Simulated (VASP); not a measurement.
# C₂H₄IF: constrained RPA: how the levels kept from screening move one pair's Coulomb integrals

C₂H₄IF, molecule in box, 8 atoms in the cell. PBE, constrained RPA for the effective Coulomb interaction; PAW potentials C_GW, F_GW, I_GW, H_GW (PBE set).

Room added around the molecule (Å): 8; Target states: HOMO and LUMO; Empty bands asked for: 370; Cutoff of the response function (eV): 80.

## Input

INCAR.step1:
```
ENCUT = 490
PREC = Accurate
ISMEAR = -1
SIGMA = 0.02
LASPH = True
EDIFF = 1E-7
GGA = PE
ALGO = Normal
NELM = 150
LWAVE = True
LCHARG = False
```

INCAR.step2, as INCAR.step1 but for:
```
- NELM = 150
+ NELM = 40
+ NELMIN = 12
+ NBANDS = 383
+ LOPTICS = True
```

INCAR.step3:
```
ENCUT = 490
PREC = Accurate
ISMEAR = -1
SIGMA = 0.02
LASPH = True
GGA = PE
ALGO = CRPA
NBANDS = 384
ENCUTGW = 80
PRECFOCK = Fast
LOCALIZED_BASIS = BLOCH
LWAVE = False
LCHARG = False
NTARGET_STATES = 13 14
```

INCAR.step4, as INCAR.step3 but for:
```
+ NCRPA_BANDS = 13 14
```

INCAR.step5 to INCAR.step6 change the same tag again: NCRPA_BANDS = 12 13 14 15, 11 12 13 14 15 16.

KPOINTS:
```
k-points
0
Gamma
  1 1 1
```

POSCAR:
```
H4C2IF
1.0
   11.3500000000      0.0000000000      0.0000000000
    0.0000000000     10.7600000000      0.0000000000
    0.0000000000      0.0000000000     10.0900000000
C F I H
2 1 1 4
Direct
    0.5582907500      0.5746422000      0.4981268500
    0.5281409700      0.4392332700      0.5033696700
    0.6061321600      0.3718540900      0.4303270500
    0.3523964800      0.4047537100      0.4283349800
    0.5547665100      0.6089823400      0.3965510400
    0.4970837000      0.6281459100      0.5587115900
    0.6476035200      0.5874581700      0.5365906800
    0.5263083700      0.4012128200      0.6034489600
```

Commands (each step's output is kept before the next begins):
```
cat potpaw_PBE.64/C_GW/POTCAR potpaw_PBE.64/F_GW/POTCAR potpaw_PBE.64/I_GW/POTCAR potpaw_PBE.64/H_GW/POTCAR > POTCAR
cp INCAR.step1 INCAR
mpirun -np 4 vasp_std > vasp.out
cp INCAR.step2 INCAR
mpirun -np 4 vasp_std > vasp.out
cp INCAR.step3 INCAR
mpirun -np 4 vasp_std > vasp.out
rm WFULL*.tmp
cp INCAR.step4 INCAR
mpirun -np 4 vasp_std > vasp.out
rm WFULL*.tmp
cp INCAR.step5 INCAR
mpirun -np 4 vasp_std > vasp.out
rm WFULL*.tmp
cp INCAR.step6 INCAR
mpirun -np 4 vasp_std > vasp.out
```

## Result

- Smallest screened Coulomb mean in the table (eV): 6.66
- Largest (eV): 6.78

The same integrals with different levels kept from screening:

| Transitions left out of the screening | Number of target states | Screened Coulomb mean (eV) | Screened exchange between states (eV) | Bare exchange between states (eV) |
|---|---|---|---|---|
| nothing | 2 | 6.66 | 0.22 | 0.40 |
| HOMO and LUMO (bands 13 to 14) | 2 | 6.66 | 0.26 | 0.40 |
| HOMO-1 to LUMO+1 (bands 12 to 15) | 2 | 6.67 | 0.26 | 0.40 |
| HOMO-2 to LUMO+2 (bands 11 to 16) | 2 | 6.78 | 0.26 | 0.40 |

Target levels:

| Band | Energy (eV) | Occupation |
|---|---|---|
| 13 | -5.83 | 1.00 |
| 14 | -1.50 | 0.00 |

Limits: another level lies only 0.11 eV from the targets, so small changes of the settings can swap it in.

VASP 6.6.1 took 170 s on 4 cores (Intel Xeon 6975P-C (Granite Rapids)), a shared host.
